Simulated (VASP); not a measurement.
Given:

```xyz
4
Lattice="4.2591 0.0000 0.0000 -2.1295 3.6885 0.0000 0.0000 0.0000 5.0905" Properties=species:S:1:pos:R:3 pbc="T T T"
Ba     0.0000     0.0000     5.0841
Ga     2.1295     1.2295     2.7351
Si     0.0000     2.4590     2.3357
H      2.1295     1.2295     4.4736
```

Method: PBEsol GGA, VASP's PBE PAW potentials (set 64) (plane waves; VASP 6.6.1). Settings: 400 eV cut-off, Gaussian smearing of 0.050 eV, potentials Ba_sv Ga_d Si H.

Unless said otherwise, spin-orbit coupling is left out, though it shifts the bands of the heavy elements here.

Q: Give the energies of bands 10 to 17 at the high-symmetry points, in eV from the valence-band maximum.

A: 
```json
[
 {"band": "10", "Γ": "-9.71", "M": "-7.36", "K": "-6.75", "A": "-8.63", "L": "-7.97", "H": "-7.10"},
 {"band": "11", "Γ": "-4.12", "M": "-6.66", "K": "-6.71", "A": "-5.45", "L": "-5.91", "H": "-7.08"},
 {"band": "12", "Γ": "-1.04", "M": "-3.30", "K": "-3.59", "A": "-0.28", "L": "-3.57", "H": "-3.25"},
 {"band": "13", "Γ": "-0.74", "M": "-1.51", "K": "-2.92", "A": "-0.28", "L": "-2.07", "H": "-2.62"},
 {"band": "14", "Γ": "-0.74", "M": "-0.71", "K": "-0.91", "A": "-0.01", "L": "-0.93", "H": "-0.61"},
 {"band": "15", "Γ": "0.58", "M": "0.45", "K": "0.95", "A": "0.84", "L": "1.54", "H": "3.33"},
 {"band": "16", "Γ": "3.29", "M": "2.00", "K": "2.67", "A": "1.62", "L": "3.40", "H": "4.10"},
 {"band": "17", "Γ": "3.29", "M": "3.05", "K": "3.91", "A": "1.62", "L": "4.01", "H": "4.12"}
]
```

The gap is indirect, 0.44 eV, from the valence maximum at A-L at 0.11 to the conduction minimum at L-M at 0.78.

The structure comes from a computed database's BaGaSiH entry (P3m1); how it stands against other phases isn't given here. It was relaxed first.
